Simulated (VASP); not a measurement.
# SrAgSn (P1) in VASP: single point with r2SCAN

Aim: the single point of SrAgSn with r2SCAN.

All numbers are computed with VASP 6.6.1; they aren't measurements. Logs are shortened: lines on timing, memory, paths and dates and some standing lists are left out, and cuts for length are marked.

## (1) Starting point

The typed cell holds 6 atoms: a = 4.871 Å, b = 4.835 Å, c = 8.464 Å, α = 90.63°, β = 89.15°, γ = 121.03°.

The cell was built by a generator and needn't be a form met in nature.

## (2) Single point, r2SCAN

Contents of POSCAR:

```
SrAgSn
1.0
    4.8704326000     -0.0332989100      0.0361742000
   -2.4640533400      4.1599380400     -0.0263396400
    0.0629110000     -0.0165729600      8.4642395600
Sr Ag Sn
2 2 2
Direct
    0.0220900000      0.9916790000      0.0095310000
    0.0224790000      0.0280910000      0.4920740000
    0.3486230000      0.6715540000      0.2522930000
    0.6637420000      0.3376960000      0.7841280000
    0.3422450000      0.6920920000      0.7701170000
    0.6876980000      0.3644070000      0.2546530000
```

Contents of INCAR.step1:

```
ALGO = Normal
EDIFF = 1E-4
ENCUT = 520
GGA = PE
ISMEAR = 0
LASPH = T
LCHARG = F
LREAL = F
LWAVE = T
NBANDS = 44
NELM = 100
PREC = Accurate
SIGMA = 0.0137
```

Contents of INCAR.step2:

```
ALGO = Normal
EDIFF = 1E-7
ENCUT = 520
ISIF = 2
ISMEAR = 0
ISTART = 1
LASPH = T
LCHARG = F
LMIXTAU = T
LREAL = F
LWAVE = F
METAGGA = R2SCAN
NBANDS = 44
NELM = 100
PREC = Accurate
SIGMA = 0.0137
```

Contents of KPOINTS:

```
Automatic mesh
0
Gamma
  4 4 2
  0.5 0 0.5
```

Potentials or basis: VASP PAW PBE potentials, release 64 (Sr_sv, Ag, Sn_d).

Run with:

```
cat potpaw_PBE.64/Sr_sv/POTCAR potpaw_PBE.64/Ag/POTCAR potpaw_PBE.64/Sn_d/POTCAR > POTCAR
cp INCAR.step1 INCAR
mpirun -np 1 vasp_std > vasp.out
cp INCAR.step2 INCAR
mpirun -np 1 vasp_std > vasp.out
```

OUTCAR:

```text
EDIFF = 1E-7
   ENCUT = 520
   ISIF = 2
   ISMEAR = 0
   ISTART = 1
   LASPH = T
   LREAL = F
   METAGGA = R2SCAN
   NELM = 100
   PREC = Accurate

 ion  position               nearest neighbor table
   1  0.022  0.992  0.010-   4 3.27   5 3.29   4 3.31   6 3.33   3 3.44   3 3.47   3 3.48   6 3.49
                             5 3.52   5 3.55   4 3.56   6 3.61   2 4.09   2 4.39
   2  0.022  0.028  0.492-   3 3.36   6 3.40   6 3.41   3 3.49   6 3.50   3 3.50   5 3.61   5 3.66
                             4 3.67   5 3.67   4 3.73   4 3.79   1 4.09   1 4.39
   3  0.349  0.672  0.252-   6 2.73   6 2.76   6 2.87   2 3.36   1 3.44   1 3.47   1 3.48   2 3.49
                             2 3.50
   4  0.664  0.338  0.784-   5 2.68   5 2.83   5 2.86   1 3.27   1 3.31   1 3.56   2 3.67   2 3.73
                             2 3.79
   5  0.342  0.692  0.770-   4 2.68   4 2.83   4 2.86   1 3.29   1 3.52   1 3.55   2 3.61   2 3.66
                             2 3.67
   6  0.688  0.364  0.255-   3 2.73   3 2.76   3 2.87   1 3.33   2 3.40   2 3.41   1 3.49   2 3.50
                             1 3.61

  LATTYP: Found a triclinic cell.
 ALAT       =     4.7770187744
 B/A-ratio  =     2.4747433765
 C/A-ratio  =     1.0196067869
 COS(alpha) =     0.0009675811
 COS(beta)  =     0.4978246086
 COS(gamma) =     0.6060020184

  Lattice vectors:

 A1 = (   2.4063792600,   4.1266391300,   0.0098345600)
 A2 = (   0.0052369200,   8.2700042100,   8.4477344800)
 A3 = (   4.8704326000,  -0.0332989100,   0.0361742000)

Analysis of symmetry for initial positions (statically):
=====================================================================
 Subroutine PRICEL returns:
 Original cell was already a primitive cell.

 Routine SETGRP: Setting up the symmetry group for a
 triclinic supercell.

 Subroutine GETGRP returns: Found  1 space group operations
 (whereof  1 operations were pure point group operations)
 out of a pool of  2 trial point group operations.

The static configuration has the point symmetry C_1 .

Analysis of symmetry for dynamics (positions and initial velocities):
=====================================================================
 Subroutine PRICEL returns:
 Original cell was already a primitive cell.

 Routine SETGRP: Setting up the symmetry group for a
 triclinic supercell.

 Subroutine GETGRP returns: Found  1 space group operations
 (whereof  1 operations were pure point group operations)
 out of a pool of  2 trial point group operations.

The dynamic configuration has the point symmetry C_1 .

 Subroutine INISYM returns: Found  1 space group operations
 (whereof  1 operations are pure point group operations),
 and found     1 'primitive' translations

----------------------------------------------------------------------------------------

                                     Primitive cell

  volume of cell :     170.7868

  direct lattice vectors                    reciprocal lattice vectors
     4.870432600 -0.033298910  0.036174200     0.206165032  0.122109408 -0.001293245
    -2.464053340  4.159938040 -0.026339640     0.001646792  0.241366554  0.000460355
     0.062911000 -0.016572960  8.464239560    -0.000875977  0.000229235  0.118151064

  length of vectors
     4.870680764  4.835011596  8.464489576     0.239617196  0.241372611  0.118154533

  position of ions in fractional coordinates (direct lattice)
     0.022090000  0.991679000  0.009531000
     0.022479000  0.028091000  0.492074000
     0.348623000  0.671554000  0.252293000
     0.663742000  0.337696000  0.784128000
     0.342245000  0.692092000  0.770117000
     0.687698000  0.364407000  0.254653000

  ion indices of the primitive-cell ions
   primitive index   ion index
                 1           1
                 2           2
                 3           3
                 4           4
                 5           5
                 6           6

----------------------------------------------------------------------------------------

 KPOINTS: Automatic mesh

Automatic generation of k-mesh.
 Grid dimensions read from file:
 generate k-points for:    4    4    2

 Generating k-lattice:

  Cartesian coordinates                     Fractional coordinates (reciprocal lattice)
     0.051541258  0.030527352 -0.000323311     0.250000000  0.000000000  0.000000000
     0.000411698  0.060341638  0.000115089    -0.000000000  0.250000000  0.000000000
    -0.000437989  0.000114617  0.059075532     0.000000000 -0.000000000  0.500000000

  Length of vectors
     0.059904299  0.060343153  0.059077267

  Shift w.r.t. Gamma in fractional coordinates (k-lattice)
     0.500000000  0.000000000  0.500000000

 Subroutine IBZKPT returns following result:
 ===========================================

 Found     16 irreducible k-points:

 Following reciprocal coordinates:
            Coordinates               Weight
  0.125000 -0.000000  0.250000      2.000000
  0.375000  0.000000  0.250000      2.000000
 -0.375000  0.000000  0.250000      2.000000
 -0.125000 -0.000000  0.250000      2.000000
  0.125000  0.250000  0.250000      2.000000
  0.375000  0.250000  0.250000      2.000000
[... 8 lines left out ...]
 -0.375000 -0.250000  0.250000      2.000000
 -0.125000 -0.250000  0.250000      2.000000
   k-points           NKPTS =     16   k-points in BZ     NKDIM =     16   number of bands    NBANDS=     44
   number of dos      NEDOS =    301   number of ions     NIONS =      6
   total plane-waves  NPLWV =  82944
   dimension x,y,z NGX =    36 NGY =   36 NGZ =   64
   dimension x,y,z NGXF=    72 NGYF=   72 NGZF=  128
   ions per type =               2   2   2
   NGX,Y,Z   is equivalent  to a cutoff of  12.29, 12.38, 12.57 a.u.
   NGXF,Y,Z  is equivalent  to a cutoff of  24.58, 24.76, 25.14 a.u.
 SYSTEM =  unknown system
   PREC   = accura    normal or accurate (medium, high low for compatibility)
   ISTART =      1    job   : 0-new  1-cont  2-samecut
   ICHARG =      0    charge: 1-file 2-atom 10-const
   ISPIN  =      1    spin polarized calculation?
   LNONCOLLINEAR =      F non collinear calculations
   LSORBIT =      F    spin-orbit coupling
   LASPH  =      T    aspherical Exc in radial PAW
   ENCUT  =  520.0 eV  38.22 Ry    6.18 a.u.   9.06  8.99 15.74*2*pi/ulx,y,z
   NELM   =    100;   NELMIN=  2; NELMDL=  0     # of ELM steps
   EDIFF  = 0.1E-06   stopping-criterion for ELM
   LREAL  =      F    real-space projection
   EDIFFG = 0.1E-05   stopping-criterion for IOM
   NSW    =      0    number of steps for IOM
   IBRION =     -1    ionic relax: 0-MD 1-quasi-New 2-CG
   NFREE  =      0    steps in history (QN), initial steepest desc. (CG)
   ISIF   =      2    stress and relaxation
   ISYM   =      2    0-nonsym 1-usesym 2-fastsym
   POTIM  = 0.5000    time-step for ionic-motion
   TEBEG  =    0.0;   TEEND  =   0.0 temperature during run
   PSTRESS=    0.0 pullay stress
   NELECT =      70.0000    total number of electrons
   NUPDOWN=      -1.0000    fix difference up-down
   EMIN   =  10.00;   EMAX   =-10.00  energy-range for DOS
   EFERMI =   0.00;   METHOD = LEGACY
   ISMEAR =     0;   SIGMA  =   0.01  broadening in eV -4-tet -1-fermi 0-gaus
   EFERMI_NEDOS =   21; number of points for ismear=-14 and -15
   IALGO  =     38    algorithm
   IMIX   =      4    mixing-type and parameters
     AMIX     =   0.40;   BMIX     =  1.00
     AMIX_MAG =   1.60;   BMIX_MAG =  1.00
  volume/ion in A,a.u.               =      28.46       192.09
  Fermi-wavevector in a.u.,A,eV,Ry     =   1.216063  2.298026 20.120418  1.478809
  Thomas-Fermi vector in A             =   2.351429
   LORBIT       =      0    0 simple, 1 ext, 2 COOP (PROOUT), +10 PAW based schemes
   METAGGA = R2SCAN    functional components
   LHFCALC =     F    Hartree Fock is set to
   AEXX    =    0.0000 exact exchange contribution
   IVDW    =     0    specifies the selected vdW correction
   LEPSILON=     F    determine dielectric tensor
   LRPA    =     F    only Hartree local field effects (RPA)
 non-spin polarized calculation
 Gauss-broadening in eV      SIGMA  =   0.01
  energy-cutoff  :      520.00
  volume of cell :      170.79
 maximum number of plane-waves:      4616
   NGX = 19   NGY = 17   NGZ = 31

 number of electron      70.0000003 magnetization

 Free energy of the ion-electron system (eV)
  ---------------------------------------------------
  ext. energy  EPLUGINS =         0.00000000
  ---------------------------------------------------
  free energy    TOTEN  =      -125.30897805 eV

  energy without entropy =     -125.30897798  energy(sigma->0) =     -125.30897802

 E-fermi :   4.9108     XC(G=0): -10.3021

 val. band max:        4.8685754141   @ k =   0.3750   0.5000   0.2500
 cond. band min:       4.9538528146   @ k =  -0.1250   0.2500   0.2500
 fundamental gap:      0.0852774005
 Fermi energy:         4.9108124122

 k-point     1 :       0.1250   -0.0000    0.2500
  band No.  band energies     occupation
      1     -32.0370      2.00000
      2     -31.7356      2.00000
      3     -16.5377      2.00000
      4     -16.5270      2.00000
      5     -16.5221      2.00000
      6     -16.5109      2.00000
[... 36 lines left out ...]
     43       8.8931      0.00000
     44       9.2927      0.00000

 k-point     2 :       0.3750    0.0000    0.2500
  band No.  band energies     occupation
      1     -32.0357      2.00000
      2     -31.7342      2.00000
      3     -16.5358      2.00000
      4     -16.5275      2.00000
      5     -16.5234      2.00000
      6     -16.5121      2.00000
[... 36 lines left out ...]
     43       9.5982      0.00000
     44      10.1506      0.00000

 k-point     3 :      -0.3750    0.0000    0.2500
  band No.  band energies     occupation
      1     -32.0357      2.00000
      2     -31.7342      2.00000
      3     -16.5358      2.00000
      4     -16.5275      2.00000
      5     -16.5234      2.00000
      6     -16.5121      2.00000
[... 36 lines left out ...]
     43       9.5581      0.00000
     44      10.2609      0.00000

 k-point     4 :      -0.1250   -0.0000    0.2500
  band No.  band energies     occupation
      1     -32.0370      2.00000
      2     -31.7356      2.00000
      3     -16.5377      2.00000
      4     -16.5270      2.00000
      5     -16.5221      2.00000
      6     -16.5109      2.00000
[... 506 lines left out ...]
     43       9.6317      0.00000
     44      10.0721      0.00000

 k-point    15 :      -0.3750   -0.2500    0.2500
  band No.  band energies     occupation
      1     -32.0352      2.00000
      2     -31.7337      2.00000
      3     -16.5352      2.00000
      4     -16.5274      2.00000
      5     -16.5238      2.00000
      6     -16.5126      2.00000
[... 36 lines left out ...]
     43       9.8444      0.00000
     44      10.3144      0.00000

 k-point    16 :      -0.1250   -0.2500    0.2500
  band No.  band energies     occupation
      1     -32.0358      2.00000
      2     -31.7343      2.00000
      3     -16.5356      2.00000
      4     -16.5272      2.00000
      5     -16.5237      2.00000
      6     -16.5142      2.00000
[... 36 lines left out ...]
     43       9.6901      0.00000
     44       9.9501      0.00000

------------------------ aborting loop because EDIFF is reached ----------------------------------------

  FORCE on cell =-STRESS in cart. coord.  units (eV):
  Direction    XX          YY          ZZ          XY          YZ          ZX
  --------------------------------------------------------------------------------------
  -------------------------------------------------------------------------------------
  Total        0.7002713      1.8574403     -0.3436793      0.8838980      0.0613355     -0.7796029
  in kB        6.5693517     17.4249291     -3.2241077      8.2919809      0.5753979     -7.3135735
  external PRESSURE =       6.9233910 kB  Pullay stress =       0.0000000 kB

 VOLUME and BASIS-vectors are now :
 -----------------------------------------------------------------------------
  energy-cutoff  :      520.00
  volume of cell :      170.79
      direct lattice vectors                 reciprocal lattice vectors
     4.870432600 -0.033298910  0.036174200     0.206165032  0.122109408 -0.001293245
    -2.464053340  4.159938040 -0.026339640     0.001646792  0.241366554  0.000460355
     0.062911000 -0.016572960  8.464239560    -0.000875977  0.000229235  0.118151064

 POSITION                                       TOTAL-FORCE (eV/Angst)
 -----------------------------------------------------------------------------------
     -2.33536      4.12443      0.05535        -0.435568      0.438956      0.125690
      0.07122      0.10795      4.16511        -0.064423     -0.047057      0.604770
      0.05907      2.77783      2.13039        -0.186386      0.299597     -0.044429
      2.44994      1.36970      6.65216         0.070815      0.486470     -0.270319
      0.00998      2.85490      6.51261         0.334677     -0.645949     -0.314720
      2.46749      1.48879      2.17072         0.280885     -0.532017     -0.100993
 -----------------------------------------------------------------------------------
    total drift:                                0.000061      0.000018      0.000120

  FREE ENERGIE OF THE ION-ELECTRON SYSTEM (eV)
  ---------------------------------------------------
  free  energy   TOTEN  =      -125.3089780516 eV

  energy  without entropy=     -125.3089779786  energy(sigma->0) =     -125.30897802
```

It took 5.1 min on 1 thread of Intel Xeon Platinum 8488C (Sapphire Rapids), shared host; peak memory 0.35 GiB.

What came out:

```yaml
Free_energy: -125.3090 eV
Pressure: 0.7 GPa
Largest_force: 0.793 eV/Å
Band_gap_on_the_k_mesh: none (metal or under the smearing width)
```

Forces on the atoms (eV/Å):
```
Sr  -0.436  0.439  0.126
Sr  -0.064 -0.047  0.605
Ag  -0.186  0.300 -0.044
Ag   0.071  0.486 -0.270
Sn   0.335 -0.646 -0.315
Sn   0.281 -0.532 -0.101
```

Stress tensor (GPa, compression positive):
```
 0.66  0.83 -0.73
 0.83  1.74  0.06
-0.73  0.06 -0.32
```

Caveat: the k mesh is coarse (spacing up to 0.38 Å⁻¹), so the values aren't converged; the PAW data sets were made with another functional, which shifts forces and pressure a little.
